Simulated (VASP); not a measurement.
Given:

```
BaTe
1.0
    0.00000     3.92887     3.92887
    3.92887     0.00000     3.92887
    3.92887     3.92887     0.00000
Ba Te
1 1
Cartesian
  0.00000   0.00000   0.00000
  1.96443   1.96443   1.96443
```

Level of theory: PBE GGA, VASP's PBE PAW potentials (set 64) (plane waves; VASP). Run with 400 eV cut-off, 7×7×7 Γ-centred mesh, tetrahedra with Blöchl corrections, potentials Ba_sv Te.

Unless said otherwise, spin-orbit coupling is left out, though it shifts the bands of the heavy elements here.

**Question.** Tabulate the total density of states (states/eV per cell) against energy (eV; zero at the valence-band maximum or, without a gap, the Fermi level).

**Answer.** 
```
E (eV)  DOS (states/eV)
------  ---------------
-9.95              0.00
-9.29              0.00
-8.63              0.93
-7.97              0.00
-7.31              0.00
-6.64              0.00
-5.98              0.00
-5.32              0.00
-4.66              0.00
-4.00              0.00
-3.34              0.00
-2.68              0.00
-2.02              0.00
-1.24              0.00
-0.58              7.01
0.08               0.43
0.74               0.00
1.40               0.00
2.06               0.00
2.72               0.02
3.38               2.30
4.05               5.72
4.71               1.67
5.37               3.68
6.03               0.07
```
The weight at 0.08 eV is the valence-band edge spread by the energy grid, not a state in the gap, which is 2.59 eV on this mesh. The rows are single points of the curve, too far apart to give the height or area of narrow bands.

Within 2 eV below the valence-band maximum the largest weight inside VASP's projection spheres is Te p.

The structure was generated: BaTe was put into the zinc blende type (F-43m), which need not be its known phase. It was relaxed first, which changed the volume by -10 %.
